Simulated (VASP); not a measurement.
# MgGeAs2 (P3m1) in VASP: a series of runs, part 2 of 2

VASP 6.6.1.

## 3. Single point, PBE (epitaxial xy strain +3.4%)

Input file INCAR:

```
PREC = Accurate
ENCUT = 520
EDIFF = 1E-6
ISMEAR = -1
SIGMA = 0.02
LREAL = False
LASPH = True
NELM = 100
ALGO = Normal
ISIF = 2
LWAVE = False
LCHARG = False
GGA = PE
NBANDS = 21
```

Input file KPOINTS:

```
Automatic mesh
0
Gamma
  12 12 4
```

Input file POSCAR:

```
MgGeAs2
1.0
    4.2683878958      0.0000000000      0.0000000000
   -2.1341939479      3.6965323510      0.0000000000
    0.0000000000      0.0000000000      6.7200599941
Mg Ge As
1 1 2
Direct
    0.3333333333      0.6666666667     -0.0292903769
    0.6666666667      0.3333333333      0.5255803308
    0.3333333333      0.6666666667      0.3773113170
    0.6666666667      0.3333333333      0.8763987291
```

Potentials or basis: VASP PAW PBE potentials, release 64 (Mg, Ge_d, As).

Command:

```console
$ cat potpaw_PBE.64/Mg/POTCAR potpaw_PBE.64/Ge_d/POTCAR potpaw_PBE.64/As/POTCAR > POTCAR
$ mpirun -np 1 vasp_std > vasp.out
```

OUTCAR:

```text
PREC = Accurate
   ENCUT = 520
   EDIFF = 1E-6
   ISMEAR = -1
   LREAL = False
   LASPH = True
   NELM = 100
   ISIF = 2
   GGA = PE

 ion  position               nearest neighbor table
   1  0.333  0.667  0.971-   4 2.54   4 2.54   4 2.54   3 2.73
   2  0.667  0.333  0.526-   4 2.36   3 2.66   3 2.66   3 2.66
   3  0.333  0.667  0.377-   2 2.66   2 2.66   2 2.66   1 2.73
   4  0.667  0.333  0.876-   2 2.36   1 2.54   1 2.54   1 2.54

  LATTYP: Found a hexagonal cell.
 ALAT       =     4.2683878958
 C/A-ratio  =     1.5743789361

  Lattice vectors:

 A1 = (   4.2683878958,   0.0000000000,   0.0000000000)
 A2 = (  -2.1341939479,   3.6965323510,   0.0000000000)
 A3 = (   0.0000000000,   0.0000000000,   6.7200599941)

Analysis of symmetry for initial positions (statically):
=====================================================================
 Subroutine PRICEL returns:
 Original cell was already a primitive cell.

 Routine SETGRP: Setting up the symmetry group for a
 hexagonal supercell.

 Subroutine GETGRP returns: Found  6 space group operations
 (whereof  6 operations were pure point group operations)
 out of a pool of 24 trial point group operations.

The static configuration has the point symmetry C_3v.

Analysis of symmetry for dynamics (positions and initial velocities):
=====================================================================
 Subroutine PRICEL returns:
 Original cell was already a primitive cell.

 Routine SETGRP: Setting up the symmetry group for a
 hexagonal supercell.

 Subroutine GETGRP returns: Found  6 space group operations
 (whereof  6 operations were pure point group operations)
 out of a pool of 24 trial point group operations.

[... 117 lines left out ...]
   EMIN   =  10.00;   EMAX   =-10.00  energy-range for DOS
   EFERMI =   0.00;   METHOD = LEGACY
   ISMEAR =    -1;   SIGMA  =   0.02  broadening in eV -4-tet -1-fermi 0-gaus
   EFERMI_NEDOS =   21; number of points for ismear=-14 and -15
   IALGO  =     38    algorithm
   IMIX   =      4    mixing-type and parameters
     AMIX     =   0.40;   BMIX     =  1.00
     AMIX_MAG =   1.60;   BMIX_MAG =  1.00
  volume/ion in A,a.u.               =      26.51       178.88
  Fermi-wavevector in a.u.,A,eV,Ry     =   1.024681  1.936367 14.285730  1.049972
  Thomas-Fermi vector in A             =   2.158481
   LORBIT       =      0    0 simple, 1 ext, 2 COOP (PROOUT), +10 PAW based schemes
   GGA     = PE    functional components
   LHFCALC =     F    Hartree Fock is set to
   AEXX    =    0.0000 exact exchange contribution
   IVDW    =     0    specifies the selected vdW correction
   LEPSILON=     F    determine dielectric tensor
   LRPA    =     F    only Hartree local field effects (RPA)
 non-spin polarized calculation
  energy-cutoff  :      520.00
  volume of cell :      106.03
 maximum number of plane-waves:      2904
   NGX = 15   NGY = 15   NGZ = 25

 number of electron      25.9999999 magnetization

 Free energy of the ion-electron system (eV)
  ---------------------------------------------------
  ext. energy  EPLUGINS =         0.00000000
  ---------------------------------------------------
  free energy    TOTEN  =       -15.96123346 eV

  energy without entropy =      -15.95938171  energy(sigma->0) =      -15.96030758

 E-fermi :   2.4396     XC(G=0):  -8.5907

 val. band max:        2.4362030334   @ k =   0.0833   0.0000   0.0000
 cond. band min:       2.4558292687   @ k =   0.1667   0.0000   0.0000
 fundamental gap:      0.0196262353
 Fermi energy:         2.4396152438

 k-point     1 :       0.0000    0.0000    0.0000
  band No.  band energies     occupation
      1     -22.4732      2.00000
      2     -22.4732      2.00000
      3     -22.4375      2.00000
      4     -22.4243      2.00000
      5     -22.4243      2.00000
      6      -9.7374      2.00000
[... 565 lines left out ...]
     20       9.2581      0.00000
     21       9.5574      0.00000

 [... further k-points ...]

------------------------ aborting loop because EDIFF is reached ----------------------------------------

  FORCE on cell =-STRESS in cart. coord.  units (eV):
  Direction    XX          YY          ZZ          XY          YZ          ZX
  --------------------------------------------------------------------------------------
  -------------------------------------------------------------------------------------
  Total       -1.0800998     -1.0800998      1.2910163      0.0000000      0.0000000      0.0000000
  in kB      -16.3208559    -16.3208559     19.5079109      0.0000000      0.0000000      0.0000000
  external PRESSURE =      -4.3779336 kB  Pullay stress =       0.0000000 kB

 VOLUME and BASIS-vectors are now :
 -----------------------------------------------------------------------------
  energy-cutoff  :      520.00
  volume of cell :      106.03
      direct lattice vectors                 reciprocal lattice vectors
     4.268387896  0.000000000  0.000000000     0.234280488  0.135261903  0.000000000
    -2.134193948  3.696532351  0.000000000     0.000000000  0.270523806  0.000000000
     0.000000000  0.000000000  6.720059994     0.000000000  0.000000000  0.148808195

 POSITION                                       TOTAL-FORCE (eV/Angst)
 -----------------------------------------------------------------------------------
     -0.00000      2.46435      6.52323         0.000000     -0.000000      0.037064
      2.13419      1.23218      3.53193        -0.000000      0.000000     -0.260712
     -0.00000      2.46435      2.53555         0.000000     -0.000000     -0.069504
      2.13419      1.23218      5.88945         0.000000     -0.000000      0.293153
 -----------------------------------------------------------------------------------
    total drift:                               -0.000003      0.000002     -0.001121

  FREE ENERGIE OF THE ION-ELECTRON SYSTEM (eV)
  ---------------------------------------------------
  free  energy   TOTEN  =       -15.9612334581 eV

  energy  without entropy=      -15.9593817105  energy(sigma->0) =      -15.96030758
```

It took 64 s on 1 thread of Intel Xeon 6975P-C (Granite Rapids), shared host; peak memory 0.32 GiB.

What came out:

```
Free energy            : -15.9612 eV
Pressure               : -0.4 GPa
Largest force          : 0.293 eV/Å
Band gap on the k mesh : zero (bands 13 and 14 overlap by 0.22 eV)
```

Forces on the atoms (eV/Å):
```
Mg   0.000  0.000  0.037
Ge   0.000  0.000 -0.261
As   0.000  0.000 -0.070
As   0.000  0.000  0.293
```

Stress tensor (GPa, compression positive):
```
-1.63  0.00  0.00
 0.00 -1.63  0.00
 0.00  0.00  1.95
```

Caveat: the cell differs from its parent crystal (epitaxial xy strain +3.4%).
